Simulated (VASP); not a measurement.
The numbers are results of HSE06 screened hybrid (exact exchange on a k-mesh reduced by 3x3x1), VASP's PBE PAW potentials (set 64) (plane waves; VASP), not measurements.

The input files of a VASP run:

**KPOINTS**
```
K-points
0
gamma
 12 12 1
0 0 0
```

**INCAR**
```
! general
SYSTEM   = PbI2 monolayer
PREC     = Normal
ENCUT    = 400
LREAL    = .FALSE.
LASPH    = .TRUE.
ISYM     = 3

! electronic loop
EDIFF    = 1E-5
NELM     = 50
NELMIN   = 4
ALGO     = Normal
LMAXMIX  = 4

! smearing
ISMEAR   = 0
SIGMA    = 0.05

! functional
GGA      = PE
LHFCALC  = .TRUE.
AEXX     = 0.25
HFSCREEN = 0.2
PRECFOCK = Fast

! ions
ISIF     = 0

! output
LWAVE    = .FALSE.
LCHARG   = .FALSE.
LVHAR    = .TRUE.

! other
NKREDX   = 3
NKREDY   = 3
```

### POSCAR
```
PbI2 monolayer
1
    4.6746009814     0.0000000000     0.0000000000
   -2.3373004907     4.0483233033    -0.0000000000
    0.0000000000    -0.0000000000    21.3562527271
I Pb
2 1
Direct
  0.6666670000   0.3333330000   0.4131556038
  0.3333330000   0.6666670000   0.5868443962
  0.0000000000   0.0000000000   0.5000000000
```

POTCAR, in this order: I Pb_d (PBE.64 set). Program: vasp_std. Read from the step before: WAVECAR.

Output

File OUTCAR:
```
 ion  position               nearest neighbor table
   1  0.667  0.333  0.413-   3 3.27   3 3.27   3 3.27
   2  0.333  0.667  0.587-   3 3.27   3 3.27   3 3.27
   3  0.000  0.000  0.500-   1 3.27   2 3.27   1 3.27   2 3.27   1 3.27   2 3.27
  LATTYP: Found a hexagonal cell.
 ALAT       =     4.6746009814
 C/A-ratio  =     4.5685723364
 Subroutine PRICEL returns:
 Original cell was already a primitive cell.
 Subroutine GETGRP returns: Found 12 space group operations
The static configuration has the point symmetry D_3d.
The dynamic configuration has the point symmetry D_3d.
 Subroutine INISYM returns: Found 12 space group operations
 Subroutine IBZKPT returns following result:
 Found     19 irreducible k-points:

 Following reciprocal coordinates:
            Coordinates               Weight
  0.000000  0.000000  0.000000      1.000000
  0.083333  0.000000  0.000000      6.000000
  0.166667  0.000000  0.000000      6.000000
  0.250000  0.000000  0.000000      6.000000
  0.333333  0.000000  0.000000      6.000000
  0.416667  0.000000  0.000000      6.000000
  0.500000  0.000000  0.000000      3.000000
  0.083333  0.083333  0.000000      6.000000
  0.166667  0.083333  0.000000     12.000000
  0.250000  0.083333  0.000000     12.000000
  0.333333  0.083333  0.000000     12.000000
  0.416667  0.083333  0.000000     12.000000
  0.166667  0.166667  0.000000      6.000000
  0.250000  0.166667  0.000000     12.000000
  0.333333  0.166667  0.000000     12.000000
  0.416667  0.166667  0.000000      6.000000
  0.250000  0.250000  0.000000      6.000000
  0.333333  0.250000  0.000000     12.000000
  0.333333  0.333333  0.000000      2.000000
 Subroutine IBZKPT_HF returns following result:
   k-points           NKPTS =     19   k-points in BZ     NKDIM =    144   number of bands    NBANDS=     18
   number of dos      NEDOS =    301   number of ions     NIONS =      3
...
```

### OSZICAR
```
       N       E                     dE             d eps       ncg     rms          rms(c)
DAV:   1    -0.103932250529E+02   -0.10393E+02   -0.93650E-01   706   0.940E+00    0.478E+00
DAV:   2    -0.103987791408E+02   -0.55541E-02   -0.44987E-02   698   0.149E+00    0.301E+00
DAV:   3    -0.103957194862E+02    0.30597E-02   -0.68591E-03   972   0.671E-01    0.183E+00
DAV:   4    -0.103950351818E+02    0.68430E-03   -0.16779E-03   798   0.288E-01    0.109E+00
DAV:   5    -0.103948627224E+02    0.17246E-03   -0.27786E-04   854   0.134E-01    0.646E-01
DAV:   6    -0.103948011915E+02    0.61531E-04   -0.50257E-05   736   0.637E-02    0.373E-01
DAV:   7    -0.103947877908E+02    0.13401E-04   -0.21694E-05   654   0.352E-02    0.211E-01
DAV:   8    -0.103947899417E+02   -0.21509E-05   -0.67333E-06   422   0.198E-02
   1 F= -.10394790E+02 E0= -.10394790E+02  d E =-.193403E-13
```

### OUTCAR
```
------------------------ aborting loop because EDIFF is reached ----------------------------------------
  volume of cell :      404.15
      direct lattice vectors                 reciprocal lattice vectors
     4.674600981  0.000000000  0.000000000     0.213922002  0.123507922  0.000000000
    -2.337300491  4.048323303  0.000000000     0.000000000  0.247015845  0.000000000
     0.000000000  0.000000000 21.356252727     0.000000000  0.000000000  0.046824694
  FREE ENERGIE OF THE ION-ELECTRON SYSTEM (eV)
  ---------------------------------------------------
  free  energy   TOTEN  =       -10.3947899417 eV

  energy  without entropy=      -10.3947899417  energy(sigma->0) =      -10.39478994

  exchange ACFDT corr.  =         0.00000000  see jH, gK, PRB 81, 115126
```
(Selected blocks of OUTCAR.)

Exact exchange is summed on a reduced mesh (NKRED).

The cell is a sheet with vacuum, built from PbI2 (1T layered). The cell's shape comes from a PBE relaxation.
